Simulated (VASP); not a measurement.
Given:

```
CELL_PARAMETERS angstrom
      0.00000     2.98500     2.98500
      2.98500     0.00000     2.98500
      2.98500     2.98500     0.00000
ATOMIC_POSITIONS crystal
  Eu 0.00000 0.00000 0.00000
  S  0.50000 0.50000 0.50000
```

These are PBE GGA, VASP's PBE PAW potentials (set 64) (plane waves; VASP) values and carry that method's errors. Run with 400 eV cut-off, 6×6×6 Γ-centred mesh, Gaussian smearing of 0.050 eV, potentials Eu_2 S.

The 4f electrons are frozen in the core of the lanthanide potential, so 4f levels, which can set the real gap, and their magnetism are missing.

Task: Give the stress tensor in GPa (positive for a compressed cell).

Result: 
```
-2.45   0.00   0.00
 0.00  -2.45   0.00
 0.00   0.00  -2.45
```
The pressure is its mean diagonal, -2.45 GPa.

The compound is EuS in the rock salt structure. The cell was not relaxed at this level.
